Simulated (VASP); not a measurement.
Data:

```
SnTe
1.0
    0.00000     3.20897     3.14558
    3.19817     0.00000     3.14558
    3.19817     3.20897     0.00000
Sn Te
1 1
Direct
  0.00000   0.00000   0.00000
  0.48623   0.51377   0.51377
```

Level of theory: PBE GGA, VASP's PBE PAW potentials (set 64) (plane waves; VASP). Run with 400 eV cut-off, 7×7×7 Γ-centred mesh, Gaussian smearing of 0.050 eV, potentials Sn_d Te.

### Question
Give the stress tensor in GPa (positive for a compressed cell).

### Answer

```
 0.38   0.00   0.00
 0.00  -0.21   0.00
 0.00   0.00   2.32
```
The pressure is its mean diagonal, 0.83 GPa.

The compound is SnTe in the rock salt structure, which distorts at low temperature. The cell was not relaxed at this level, atoms are displaced from their ideal sites.
